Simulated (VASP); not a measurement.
Pd (fcc): one (111) plane of a periodic stack of 9 atoms is slid along ⟨112⟩ by tilting the cell, in parts of the partial Burgers vector. The ends are relaxed; the steps between are rigid, which overstates the barrier. The numbers are results of PBE GGA, VASP's PBE PAW potentials (set 64) (plane waves; VASP), not measurements. Numerical set-up: PREC = Normal, LREAL = Auto, 400 eV cut-off, 14×14×2 Γ-centred mesh, first-order Methfessel-Paxton smearing of 0.10 eV, potentials Pd.

Question: Give the fault energy along the slip, the stable stacking-fault energy and the barrier.

Answer: The fault at full slip costs 136 mJ/m², and the rigid barrier is 255 mJ/m², at 0.50 of the slip.
```csv
slip,γ (mJ/m²)
0.000,0
0.125,40
0.250,126
0.375,208
0.500,255
0.625,253
0.750,216
0.875,164
1.000,136
```

Runs of the series that failed, ran out of time, didn't relax or are held back are left out, and so is the opposite way of slip.

The cell is a supercell, built from Pd (fcc).
